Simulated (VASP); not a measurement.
# TlRuO3 (Pm-3m) in VASP: single point with PBEsol

Aim: the single point of TlRuO3 with PBEsol.

Program: VASP 6.6.1. These are calculated values, not measurements. Logs are shortened: lines on timing, memory, paths and dates and some standing lists are left out, and cuts for length are marked.

## (1) The crystal as given

The structure is cubic, space group Pm-3m (No. 221). Conventional cell: a = 3.903 Å, b = 3.903 Å, c = 3.903 Å, α = 90.00°, β = 90.00°, γ = 90.00°. Tl (site symmetry m-3m) has 12 O at 2.76 Å as nearest neighbours. Ru (site symmetry m-3m) is surrounded by 6 O at 1.95 Å. O (site symmetry 4/mmm) has 2 Ru at 1.95 Å as nearest neighbours.

The cell was built by a generator and needn't be a form met in nature.

## (2) Single point, PBEsol

Input file INCAR:

```
SYSTEM = TlRuO3
ALGO = Normal ; EDIFF = 1E-6
ENCUT = 520 ; GGA = PS
ISIF = 2 ; ISMEAR = 0
LASPH = .TRUE. ; LCHARG = .TRUE.
LELF = .TRUE. ; LREAL = .FALSE.
LVHAR = .TRUE. ; LWAVE = .FALSE.
NBANDS = 30 ; NELM = 100
PREC = Accurate ; SIGMA = 0.08
```

Input file KPOINTS:

```
k-points
0
G
  6 6 6
  0 0 0
```

Input file POSCAR:

```
TlRuO3
1.0
    0.0000000000     -3.9032046900      0.0000000000
    0.0000000000      0.0000000000      3.9032046900
   -3.9032046900      0.0000000000      0.0000000000
Tl Ru O
1 1 3
Direct
    0.0000000000      0.0000000000      0.0000000000
    0.5000000000      0.5000000000      0.5000000000
    0.5000000000      0.5000000000      0.0000000000
    0.5000000000      0.0000000000      0.5000000000
    0.0000000000      0.5000000000      0.5000000000
```

Potentials or basis: VASP PAW PBE potentials, release 64 (Tl_d, Ru_pv, O).

Run with:

```
$ cat potpaw_PBE.64/Tl_d/POTCAR potpaw_PBE.64/Ru_pv/POTCAR potpaw_PBE.64/O/POTCAR > POTCAR
$ mpirun -np 1 vasp_std > vasp.out
```

OUTCAR:

```text
SYSTEM = TlRuO3
   EDIFF = 1E-6
   ENCUT = 520
   GGA = PS
   ISIF = 2
   ISMEAR = 0
   LASPH = .TRUE.
   LREAL = .FALSE.
   NELM = 100
   PREC = Accurate

 ion  position               nearest neighbor table
   1  0.000  0.000  0.000-   3 2.76   4 2.76   5 2.76   4 2.76   5 2.76   3 2.76   5 2.76   5 2.76
                             3 2.76   4 2.76   4 2.76   3 2.76   2 3.38   2 3.38   2 3.38   2 3.38
   2  0.500  0.500  0.500-   3 1.95   4 1.95   5 1.95   3 1.95   4 1.95   5 1.95   1 3.38   1 3.38
                             1 3.38   1 3.38   1 3.38   1 3.38   1 3.38   1 3.38
   3  0.500  0.500  0.000-   2 1.95   2 1.95   1 2.76   1 2.76   1 2.76   1 2.76
   4  0.500  0.000  0.500-   2 1.95   2 1.95   1 2.76   1 2.76   1 2.76   1 2.76
   5  0.000  0.500  0.500-   2 1.95   2 1.95   1 2.76   1 2.76   1 2.76   1 2.76

  LATTYP: Found a simple cubic cell.
 ALAT       =     3.9032046900

  Lattice vectors:

 A1 = (   0.0000000000,  -3.9032046900,   0.0000000000)
 A2 = (   0.0000000000,   0.0000000000,   3.9032046900)
 A3 = (  -3.9032046900,   0.0000000000,   0.0000000000)

Analysis of symmetry for initial positions (statically):
=====================================================================
 Subroutine PRICEL returns:
 Original cell was already a primitive cell.

 Routine SETGRP: Setting up the symmetry group for a
 simple cubic supercell.

 Subroutine GETGRP returns: Found 48 space group operations
 (whereof 48 operations were pure point group operations)
 out of a pool of 48 trial point group operations.

The static configuration has the point symmetry O_h .

Analysis of symmetry for dynamics (positions and initial velocities):
=====================================================================
 Subroutine PRICEL returns:
 Original cell was already a primitive cell.

 Routine SETGRP: Setting up the symmetry group for a
 simple cubic supercell.

 Subroutine GETGRP returns: Found 48 space group operations
 (whereof 48 operations were pure point group operations)
 out of a pool of 48 trial point group operations.

The dynamic configuration has the point symmetry O_h .

 Subroutine INISYM returns: Found 48 space group operations
 (whereof 48 operations are pure point group operations),
 and found     1 'primitive' translations

----------------------------------------------------------------------------------------

                                     Primitive cell

  volume of cell :      59.4654

  direct lattice vectors                    reciprocal lattice vectors
     0.000000000 -3.903204690  0.000000000     0.000000000 -0.256199733  0.000000000
     0.000000000  0.000000000  3.903204690     0.000000000  0.000000000  0.256199733
    -3.903204690  0.000000000  0.000000000    -0.256199733  0.000000000  0.000000000

  length of vectors
     3.903204690  3.903204690  3.903204690     0.256199733  0.256199733  0.256199733

  position of ions in fractional coordinates (direct lattice)
     0.000000000  0.000000000  0.000000000
     0.500000000  0.500000000  0.500000000
     0.500000000  0.500000000  0.000000000
     0.500000000  0.000000000  0.500000000
     0.000000000  0.500000000  0.500000000

  ion indices of the primitive-cell ions
   primitive index   ion index
                 1           1
                 2           2
                 3           3
                 4           4
                 5           5

----------------------------------------------------------------------------------------

 KPOINTS: k-points

Automatic generation of k-mesh.
 Grid dimensions read from file:
 generate k-points for:    6    6    6

 Generating k-lattice:

  Cartesian coordinates                     Fractional coordinates (reciprocal lattice)
     0.000000000 -0.042699956  0.000000000     0.166666667  0.000000000  0.000000000
     0.000000000  0.000000000  0.042699956     0.000000000  0.166666667  0.000000000
    -0.042699956  0.000000000  0.000000000     0.000000000  0.000000000  0.166666667

  Length of vectors
     0.042699956  0.042699956  0.042699956

  Shift w.r.t. Gamma in fractional coordinates (k-lattice)
     0.000000000  0.000000000  0.000000000

 Subroutine IBZKPT returns following result:
 ===========================================

 Found     20 irreducible k-points:

 Following reciprocal coordinates:
            Coordinates               Weight
  0.000000  0.000000  0.000000      1.000000
  0.166667  0.000000  0.000000      6.000000
  0.333333  0.000000  0.000000      6.000000
  0.500000  0.000000  0.000000      3.000000
  0.166667  0.166667  0.000000     12.000000
  0.333333  0.166667  0.000000     24.000000
[... 12 lines left out ...]
  0.500000  0.500000  0.333333      6.000000
  0.500000  0.500000  0.500000      1.000000
   k-points           NKPTS =     20   k-points in BZ     NKDIM =     20   number of bands    NBANDS=     30
   number of dos      NEDOS =    301   number of ions     NIONS =      5
   total plane-waves  NPLWV =  27000
   dimension x,y,z NGX =    30 NGY =   30 NGZ =   30
   dimension x,y,z NGXF=    60 NGYF=   60 NGZF=   60
   ions per type =               1   1   3
   NGX,Y,Z   is equivalent  to a cutoff of  12.78, 12.78, 12.78 a.u.
   NGXF,Y,Z  is equivalent  to a cutoff of  25.56, 25.56, 25.56 a.u.
 SYSTEM =  TlRuO3
   PREC   = accura    normal or accurate (medium, high low for compatibility)
   ISTART =      0    job   : 0-new  1-cont  2-samecut
   ICHARG =      2    charge: 1-file 2-atom 10-const
   ISPIN  =      1    spin polarized calculation?
   LNONCOLLINEAR =      F non collinear calculations
   LSORBIT =      F    spin-orbit coupling
   LASPH  =      T    aspherical Exc in radial PAW
   ENCUT  =  520.0 eV  38.22 Ry    6.18 a.u.   7.26  7.26  7.26*2*pi/ulx,y,z
   NELM   =    100;   NELMIN=  2; NELMDL= -5     # of ELM steps
   EDIFF  = 0.1E-05   stopping-criterion for ELM
   LREAL  =      F    real-space projection
   EDIFFG = 0.1E-04   stopping-criterion for IOM
   NSW    =      0    number of steps for IOM
   IBRION =     -1    ionic relax: 0-MD 1-quasi-New 2-CG
   NFREE  =      0    steps in history (QN), initial steepest desc. (CG)
   ISIF   =      2    stress and relaxation
   ISYM   =      2    0-nonsym 1-usesym 2-fastsym
   POTIM  = 0.5000    time-step for ionic-motion
   TEBEG  =    0.0;   TEEND  =   0.0 temperature during run
   PSTRESS=    0.0 pullay stress
   NELECT =      45.0000    total number of electrons
   NUPDOWN=      -1.0000    fix difference up-down
   EMIN   =  10.00;   EMAX   =-10.00  energy-range for DOS
   EFERMI =   0.00;   METHOD = LEGACY
   ISMEAR =     0;   SIGMA  =   0.08  broadening in eV -4-tet -1-fermi 0-gaus
   EFERMI_NEDOS =   21; number of points for ismear=-14 and -15
   IALGO  =     38    algorithm
   IMIX   =      4    mixing-type and parameters
     AMIX     =   0.40;   BMIX     =  1.00
     AMIX_MAG =   1.60;   BMIX_MAG =  1.00
  volume/ion in A,a.u.               =      11.89        80.26
  Fermi-wavevector in a.u.,A,eV,Ry     =   1.491847  2.819182 30.281236  2.225608
  Thomas-Fermi vector in A             =   2.604450
   LORBIT       =      0    0 simple, 1 ext, 2 COOP (PROOUT), +10 PAW based schemes
   GGA     = PS    functional components
   LHFCALC =     F    Hartree Fock is set to
   AEXX    =    0.0000 exact exchange contribution
   IVDW    =     0    specifies the selected vdW correction
   LEPSILON=     F    determine dielectric tensor
   LRPA    =     F    only Hartree local field effects (RPA)
 non-spin polarized calculation
 Gauss-broadening in eV      SIGMA  =   0.08
  energy-cutoff  :      520.00
  volume of cell :       59.47
 maximum number of plane-waves:      1628
 NGX is ok and might be reduce to    30
   NGX = 15   NGY = 15   NGZ = 15

 number of electron      44.9999999 magnetization

 Free energy of the ion-electron system (eV)
  ---------------------------------------------------
  ext. energy  EPLUGINS =         0.00000000
  ---------------------------------------------------
  free energy    TOTEN  =       -32.44508931 eV

  energy without entropy =      -32.43846350  energy(sigma->0) =      -32.44177640

 E-fermi :   7.1870     XC(G=0): -12.2704

 val. band max:        7.1068082887   @ k =   0.3333   0.3333   0.1667
 cond. band min:       7.2488967051   @ k =   0.5000   0.3333   0.3333
 fundamental gap:      0.1420884164
 Fermi energy:         7.1869630410

 k-point     1 :       0.0000    0.0000    0.0000
  band No.  band energies     occupation
      1     -37.1481      2.00000
      2     -37.1481      2.00000
      3     -37.1481      2.00000
      4     -12.3674      2.00000
      5     -11.3041      2.00000
      6     -11.3041      2.00000
[... 22 lines left out ...]
     29      16.0309      0.00000
     30      16.0309      0.00000

 k-point     2 :       0.1667    0.0000    0.0000
  band No.  band energies     occupation
      1     -37.1536      2.00000
      2     -37.1478      2.00000
      3     -37.1478      2.00000
      4     -12.2482      2.00000
      5     -11.2919      2.00000
      6     -11.2265      2.00000
[... 22 lines left out ...]
     29      15.7636      0.00000
     30      15.7636      0.00000

 k-point     3 :       0.3333    0.0000    0.0000
  band No.  band energies     occupation
      1     -37.1646      2.00000
      2     -37.1473      2.00000
      3     -37.1473      2.00000
      4     -12.0249      2.00000
      5     -11.2662      2.00000
      6     -11.0254      2.00000
[... 22 lines left out ...]
     29      15.2415      0.00000
     30      15.6982      0.00000

 k-point     4 :       0.5000    0.0000    0.0000
  band No.  band energies     occupation
      1     -37.1701      2.00000
      2     -37.1470      2.00000
      3     -37.1470      2.00000
      4     -11.9247      2.00000
      5     -11.2533      2.00000
      6     -10.8952      2.00000
[... 22 lines left out ...]
     29      14.9854      0.00000
     30      15.6988      0.00000

 k-point     5 :       0.1667    0.1667    0.0000
  band No.  band energies     occupation
      1     -37.1534      2.00000
      2     -37.1533      2.00000
      3     -37.1476      2.00000
      4     -12.1269      2.00000
      5     -11.2450      2.00000
      6     -11.1869      2.00000
[... 22 lines left out ...]
     29      15.4522      0.00000
     30      15.6974      0.00000
[... 394 lines left out ...]
     29      14.1670      0.00000
     30      15.6991      0.00000

 k-point    18 :       0.5000    0.3333    0.3333
  band No.  band energies     occupation
      1     -37.1684      2.00000
      2     -37.1626      2.00000
      3     -37.1626      2.00000
      4     -11.1080      2.00000
      5     -10.9147      2.00000
      6     -10.7932      2.00000
[... 22 lines left out ...]
     29      14.5877      0.00000
     30      15.6993      0.00000

 k-point    19 :       0.5000    0.5000    0.3333
  band No.  band energies     occupation
      1     -37.1681      2.00000
      2     -37.1681      2.00000
      3     -37.1623      2.00000
      4     -11.0125      2.00000
      5     -10.7861      2.00000
      6     -10.7861      2.00000
[... 22 lines left out ...]
     29      14.4183      0.00000
     30      15.6994      0.00000

 k-point    20 :       0.5000    0.5000    0.5000
  band No.  band energies     occupation
      1     -37.1678      2.00000
      2     -37.1678      2.00000
      3     -37.1678      2.00000
      4     -10.7857      2.00000
      5     -10.7857      2.00000
      6     -10.7857      2.00000
[... 22 lines left out ...]
     29      14.5767      0.00000
     30      15.6996      0.00000

------------------------ aborting loop because EDIFF is reached ----------------------------------------

  FORCE on cell =-STRESS in cart. coord.  units (eV):
  Direction    XX          YY          ZZ          XY          YZ          ZX
  --------------------------------------------------------------------------------------
  -------------------------------------------------------------------------------------
  Total        0.0352404      0.0352404      0.0352404     -0.0000000      0.0000000     -0.0000000
  in kB        0.9494834      0.9494834      0.9494834     -0.0000000      0.0000000     -0.0000000
  external PRESSURE =       0.9494834 kB  Pullay stress =       0.0000000 kB

 VOLUME and BASIS-vectors are now :
 -----------------------------------------------------------------------------
  energy-cutoff  :      520.00
  volume of cell :       59.47
      direct lattice vectors                 reciprocal lattice vectors
     0.000000000 -3.903204690  0.000000000     0.000000000 -0.256199733  0.000000000
     0.000000000  0.000000000  3.903204690     0.000000000  0.000000000  0.256199733
    -3.903204690  0.000000000  0.000000000    -0.256199733  0.000000000  0.000000000

 POSITION                                       TOTAL-FORCE (eV/Angst)
 -----------------------------------------------------------------------------------
      0.00000      0.00000      0.00000         0.000000      0.000000      0.000000
     -1.95160     -1.95160      1.95160         0.000000      0.000000      0.000000
      0.00000     -1.95160      1.95160         0.000000      0.000000      0.000000
     -1.95160     -1.95160      0.00000         0.000000      0.000000      0.000000
     -1.95160      0.00000      1.95160         0.000000      0.000000      0.000000
 -----------------------------------------------------------------------------------
    total drift:                                0.000000     -0.000000      0.000000

  FREE ENERGIE OF THE ION-ELECTRON SYSTEM (eV)
  ---------------------------------------------------
  free  energy   TOTEN  =       -32.4450893068 eV

  energy  without entropy=      -32.4384635018  energy(sigma->0) =      -32.44177640
```

Run time: 31 s. Hardware: 1 thread of AMD EPYC 7R13 (Zen 3), shared host; peak memory 0.16 GiB.

What came out:

```
Free energy            : -32.4451 eV
Pressure               : 0.1 GPa
Band gap on the k mesh : none (metal or under the smearing width)
```

Caveat: the PAW data sets were made with another functional, which shifts forces and pressure a little; an odd number of electrons without spin polarisation forces a metal; a magnetic or distorted state may lie lower.
